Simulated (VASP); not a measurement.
# BCl (F-43m) in VASP: notebook

The runs below take BCl through single point, relaxation of cell and atoms, with PBE.

Program: VASP 6.6.1. These are calculated values, not measurements. Logs are shortened: lines on timing, memory, paths and dates and some standing lists are left out, and cuts for length are marked.

### Step 1. The cell of the first run

Symmetry: F-43m, No. 216, cubic system. Conventional cell: a = 4.905 Å, b = 4.905 Å, c = 4.905 Å, α = 90.00°, β = 90.00°, γ = 90.00°. B (site symmetry -43m) has 4 Cl at 2.12 Å within 2.8 Å. Within 2.8 Å of Cl (site symmetry -43m) lie 4 B at 2.12 Å.

The cell was generated, and may not be a known phase.

### Step 2. Single point, PBE

INCAR

```
SYSTEM = BCl
PREC     = Accurate       ! precision mode
ENCUT    = 500            ! plane-wave cutoff, eV
EDIFF    = 1E-6           ! SCF threshold, eV
ISMEAR   = 0              ! smearing method
SIGMA    = 0.1            ! smearing width, eV
LREAL    = .FALSE.        ! projectors in reciprocal space
LASPH    = .TRUE.         ! aspherical terms in the spheres
NELM     = 120            ! most SCF steps
ALGO     = Normal         ! electronic algorithm
ISIF     = 2              ! what is computed and relaxed
LWAVE    = .FALSE.        ! write WAVECAR
LCHARG   = .FALSE.        ! write CHGCAR
GGA      = PE             ! functional
NBANDS   = 12             ! bands
GGA_COMPAT= .FALSE.
```

KPOINTS

```
regular mesh
0
G
  6 6 6
  0 0 0
```

POSCAR

```
BCl
1.0
    0.0000000000      2.4525884600      2.4525884600
    2.4525884600      0.0000000000      2.4525884600
    2.4525884600      2.4525884600      0.0000000000
B Cl
1 1
Direct
    0.0000000000      0.0000000000      0.0000000000
    0.7500000000      0.7500000000      0.7500000000
```

Potentials or basis: VASP PAW PBE potentials, release 64 (B, Cl).

The run is started by

```
> cat potpaw_PBE.64/B/POTCAR potpaw_PBE.64/Cl/POTCAR > POTCAR
> mpirun -np 1 vasp_std > vasp.out
```

OUTCAR:

```text
SYSTEM = BCl
   PREC = Accurate
   ENCUT = 500
   EDIFF = 1E-6
   ISMEAR = 0
   LREAL = .FALSE.
   LASPH = .TRUE.
   NELM = 120
   ISIF = 2
   GGA = PE

 ion  position               nearest neighbor table
   1  0.000  0.000  0.000-   2 2.12   2 2.12   2 2.12   2 2.12
   2  0.750  0.750  0.750-   1 2.12   1 2.12   1 2.12   1 2.12

  LATTYP: Found a face centered cubic cell.
 ALAT       =     4.9051769200

  Lattice vectors:

 A1 = (   0.0000000000,   2.4525884600,   2.4525884600)
 A2 = (   2.4525884600,   0.0000000000,   2.4525884600)
 A3 = (   2.4525884600,   2.4525884600,   0.0000000000)

Analysis of symmetry for initial positions (statically):
=====================================================================
 Subroutine PRICEL returns:
 Original cell was already a primitive cell.

 Routine SETGRP: Setting up the symmetry group for a
 face centered cubic supercell.

 Subroutine GETGRP returns: Found 24 space group operations
 (whereof 24 operations were pure point group operations)
 out of a pool of 48 trial point group operations.

The static configuration has the point symmetry T_d .

Analysis of symmetry for dynamics (positions and initial velocities):
=====================================================================
 Subroutine PRICEL returns:
 Original cell was already a primitive cell.

 Routine SETGRP: Setting up the symmetry group for a
 face centered cubic supercell.

 Subroutine GETGRP returns: Found 24 space group operations
 (whereof 24 operations were pure point group operations)
 out of a pool of 48 trial point group operations.

The dynamic configuration has the point symmetry T_d .

 Subroutine INISYM returns: Found 24 space group operations
 (whereof 24 operations are pure point group operations),
 and found     1 'primitive' translations

----------------------------------------------------------------------------------------

                                     Primitive cell

  volume of cell :      29.5056

  direct lattice vectors                    reciprocal lattice vectors
     0.000000000  2.452588460  2.452588460    -0.203866245  0.203866245  0.203866245
     2.452588460  0.000000000  2.452588460     0.203866245 -0.203866245  0.203866245
     2.452588460  2.452588460  0.000000000     0.203866245  0.203866245 -0.203866245

  length of vectors
     3.468483863  3.468483863  3.468483863     0.353106694  0.353106694  0.353106694

  position of ions in fractional coordinates (direct lattice)
     0.000000000  0.000000000  0.000000000
     0.750000000  0.750000000  0.750000000

  ion indices of the primitive-cell ions
   primitive index   ion index
                 1           1
                 2           2

----------------------------------------------------------------------------------------

 KPOINTS: regular mesh

Automatic generation of k-mesh.
 Grid dimensions read from file:
 generate k-points for:    6    6    6

 Generating k-lattice:

  Cartesian coordinates                     Fractional coordinates (reciprocal lattice)
    -0.033977708  0.033977708  0.033977708     0.166666667  0.000000000  0.000000000
     0.033977708 -0.033977708  0.033977708     0.000000000  0.166666667  0.000000000
     0.033977708  0.033977708 -0.033977708     0.000000000  0.000000000  0.166666667

  Length of vectors
     0.058851116  0.058851116  0.058851116

  Shift w.r.t. Gamma in fractional coordinates (k-lattice)
     0.000000000  0.000000000  0.000000000

 Subroutine IBZKPT returns following result:
 ===========================================

 Found     16 irreducible k-points:

 Following reciprocal coordinates:
            Coordinates               Weight
  0.000000  0.000000  0.000000      1.000000
  0.166667  0.000000  0.000000      8.000000
  0.333333  0.000000  0.000000      8.000000
  0.500000  0.000000  0.000000      4.000000
  0.166667  0.166667  0.000000      6.000000
  0.333333  0.166667  0.000000     24.000000
[... 8 lines left out ...]
 -0.333333  0.333333  0.166667     24.000000
 -0.333333  0.500000  0.166667     12.000000
   k-points           NKPTS =     16   k-points in BZ     NKDIM =     16   number of bands    NBANDS=     12
   number of dos      NEDOS =    301   number of ions     NIONS =      2
   total plane-waves  NPLWV =  21952
   dimension x,y,z NGX =    28 NGY =   28 NGZ =   28
   dimension x,y,z NGXF=    56 NGYF=   56 NGZF=   56
   ions per type =               1   1
   NGX,Y,Z   is equivalent  to a cutoff of  13.42, 13.42, 13.42 a.u.
   NGXF,Y,Z  is equivalent  to a cutoff of  26.84, 26.84, 26.84 a.u.
 SYSTEM =  BCl
   PREC   = accura    normal or accurate (medium, high low for compatibility)
   ISTART =      0    job   : 0-new  1-cont  2-samecut
   ICHARG =      2    charge: 1-file 2-atom 10-const
   ISPIN  =      1    spin polarized calculation?
   LNONCOLLINEAR =      F non collinear calculations
   LSORBIT =      F    spin-orbit coupling
   LASPH  =      T    aspherical Exc in radial PAW
   ENCUT  =  500.0 eV  36.75 Ry    6.06 a.u.   6.32  6.32  6.32*2*pi/ulx,y,z
   NELM   =    120;   NELMIN=  2; NELMDL= -5     # of ELM steps
   EDIFF  = 0.1E-05   stopping-criterion for ELM
   LREAL  =      F    real-space projection
   EDIFFG = 0.1E-04   stopping-criterion for IOM
   NSW    =      0    number of steps for IOM
   IBRION =     -1    ionic relax: 0-MD 1-quasi-New 2-CG
   NFREE  =      0    steps in history (QN), initial steepest desc. (CG)
   ISIF   =      2    stress and relaxation
   ISYM   =      2    0-nonsym 1-usesym 2-fastsym
   POTIM  = 0.5000    time-step for ionic-motion
   TEBEG  =    0.0;   TEEND  =   0.0 temperature during run
   PSTRESS=    0.0 pullay stress
   NELECT =      10.0000    total number of electrons
   NUPDOWN=      -1.0000    fix difference up-down
   EMIN   =  10.00;   EMAX   =-10.00  energy-range for DOS
   EFERMI =   0.00;   METHOD = LEGACY
   ISMEAR =     0;   SIGMA  =   0.10  broadening in eV -4-tet -1-fermi 0-gaus
   EFERMI_NEDOS =   21; number of points for ismear=-14 and -15
   IALGO  =     38    algorithm
   IMIX   =      4    mixing-type and parameters
     AMIX     =   0.40;   BMIX     =  1.00
     AMIX_MAG =   1.60;   BMIX_MAG =  1.00
  volume/ion in A,a.u.               =      14.75        99.56
  Fermi-wavevector in a.u.,A,eV,Ry     =   1.141406  2.156945 17.725774  1.302808
  Thomas-Fermi vector in A             =   2.278106
   LORBIT       =      0    0 simple, 1 ext, 2 COOP (PROOUT), +10 PAW based schemes
   GGA     = PE    functional components
   LHFCALC =     F    Hartree Fock is set to
   AEXX    =    0.0000 exact exchange contribution
   IVDW    =     0    specifies the selected vdW correction
   LEPSILON=     F    determine dielectric tensor
   LRPA    =     F    only Hartree local field effects (RPA)
 non-spin polarized calculation
 Gauss-broadening in eV      SIGMA  =   0.10
  energy-cutoff  :      500.00
  volume of cell :       29.51
 maximum number of plane-waves:       757
 NGX is ok and might be reduce to    28
   NGX = 13   NGY = 13   NGZ = 13

 number of electron      10.0000000 magnetization

 Free energy of the ion-electron system (eV)
  ---------------------------------------------------
  ext. energy  EPLUGINS =         0.00000000
  ---------------------------------------------------
  free energy    TOTEN  =        -4.14518702 eV

  energy without entropy =       -4.13633218  energy(sigma->0) =       -4.14075960

 E-fermi :   6.5970     XC(G=0):  -9.9829

 val. band max:        6.5551544506   @ k =  -0.3333   0.3333   0.1667
 cond. band min:       6.6426834122   @ k =  -0.3333   0.5000   0.1667
 fundamental gap:      0.0875289616
 Fermi energy:         6.5970444196

 k-point     1 :       0.0000    0.0000    0.0000
  band No.  band energies     occupation
      1     -13.7092      2.00000
      2       0.5051      2.00000
      3       0.5051      2.00000
      4       0.5051      2.00000
      5       3.4805      2.00000
      6       6.8263      0.00119
      7       6.8263      0.00119
      8       6.8263      0.00119
      9      14.4255      0.00000
     10      16.1218      0.00000
     11      16.1218      0.00000
     12      19.4520      0.00000

 k-point     2 :       0.1667    0.0000    0.0000
  band No.  band energies     occupation
      1     -13.4776      2.00000
      2      -1.3088      2.00000
      3       0.2692      2.00000
      4       0.2692      2.00000
      5       4.5017      2.00000
      6       7.2612      0.00000
      7       7.2612      0.00000
      8       7.4708      0.00000
      9      15.1758      0.00000
     10      15.2941      0.00000
     11      15.2941      0.00000
     12      18.6420      0.00000

 k-point     3 :       0.3333    0.0000    0.0000
  band No.  band energies     occupation
      1     -12.9388      2.00000
      2      -3.5475      2.00000
      3      -0.1252      2.00000
      4      -0.1252      2.00000
      5       4.5808      2.00000
      6       7.8579      0.00000
      7       7.8579      0.00000
      8       9.7760      0.00000
      9      15.4575      0.00000
     10      15.5830      0.00000
     11      15.5830      0.00000
     12      18.3116      0.00000
[... 166 lines left out ...]
 k-point    15 :      -0.3333    0.3333    0.1667
  band No.  band energies     occupation
      1     -12.3259      2.00000
      2      -4.0247      2.00000
      3      -2.1951      2.00000
      4      -1.2041      2.00000
      5       6.5552      1.44643
      6       8.0086      0.00000
      7       9.0868      0.00000
      8      10.5017      0.00000
      9      13.0557      0.00000
     10      15.8272      0.00000
     11      17.7207      0.00000
     12      20.4438      0.00000

 k-point    16 :      -0.3333    0.5000    0.1667
  band No.  band energies     occupation
      1     -12.2239      2.00000
      2      -4.0708      2.00000
      3      -2.0202      2.00000
      4      -1.7489      2.00000
      5       6.6427      0.51865
      6       6.8964      0.00002
      7      10.0558      0.00000
      8      10.6183      0.00000
      9      14.0598      0.00000
     10      15.3673      0.00000
     11      18.6455      0.00000
     12      20.0382      0.00000

------------------------ aborting loop because EDIFF is reached ----------------------------------------

  FORCE on cell =-STRESS in cart. coord.  units (eV):
  Direction    XX          YY          ZZ          XY          YZ          ZX
  --------------------------------------------------------------------------------------
  -------------------------------------------------------------------------------------
  Total        3.9810684      3.9810684      3.9810684      0.0000000      0.0000000     -0.0000000
  in kB      216.1753577    216.1753577    216.1753577      0.0000000      0.0000000     -0.0000000
  external PRESSURE =     216.1753577 kB  Pullay stress =       0.0000000 kB

 VOLUME and BASIS-vectors are now :
 -----------------------------------------------------------------------------
  energy-cutoff  :      500.00
  volume of cell :       29.51
      direct lattice vectors                 reciprocal lattice vectors
     0.000000000  2.452588460  2.452588460    -0.203866245  0.203866245  0.203866245
     2.452588460  0.000000000  2.452588460     0.203866245 -0.203866245  0.203866245
     2.452588460  2.452588460  0.000000000     0.203866245  0.203866245 -0.203866245

 POSITION                                       TOTAL-FORCE (eV/Angst)
 -----------------------------------------------------------------------------------
      0.00000      0.00000      0.00000        -0.000000     -0.000000     -0.000000
      3.67888      3.67888      3.67888         0.000000      0.000000      0.000000
 -----------------------------------------------------------------------------------
    total drift:                               -0.000000     -0.000000     -0.000000

  FREE ENERGIE OF THE ION-ELECTRON SYSTEM (eV)
  ---------------------------------------------------
  free  energy   TOTEN  =        -4.1451870194 eV

  energy  without entropy=       -4.1363321767  energy(sigma->0) =       -4.14075960
```

Run time: 10 s. Hardware: 1 thread of Intel Xeon 8259CL, shared host; peak memory 0.14 GiB.

The run converged, but its numbers aren't listed here, since they failed a check.

Caveat: the k points lie up to 0.37 Å⁻¹ apart, too coarse for converged energies and pressures of a metal.

(Part 1 of 2 ends here.)
